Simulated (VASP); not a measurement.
TlCl (CsCl type) relaxed at rising pressure, in one space group throughout; other phases were not tried. The pressures are those reached. Computed with LDA (Ceperley-Alder, Perdew-Zunger), VASP's LDA PAW potentials (set 64) (plane waves; VASP).

| P (GPa) | V (Å³/atom) | k-mesh |
|---|---|---|
| -0.04 | 25.231 | 7×7×7 |
| 5.02 | 22.752 | 7×7×7 |
| 10.05 | 21.231 | 8×8×8 |
| 19.91 | 19.285 | 8×8×8 |
| 30.01 | 17.962 | 11×11×11 |

A change of mesh leaves a small step in the series.

Question: Fit an equation of state and predict the volume at 45.00 GPa.

Answer: Least squares on the third-order Birch-Murnaghan form, P = (3B0/2)(y⁷ − y⁵)[1 + (3/4)(B′ − 4)(y² − 1)] with y = (V0/V)^(1/3), gives V0 = 25.194 Å³/atom, B0 = 39 GPa and B′ = 4.9, and so 16.603 Å³/atom. The run gave 16.529 Å³/atom, -0.4 % from the fit.

Pressures at which the relaxation failed are left out.

The compound is TlCl in the CsCl type structure.
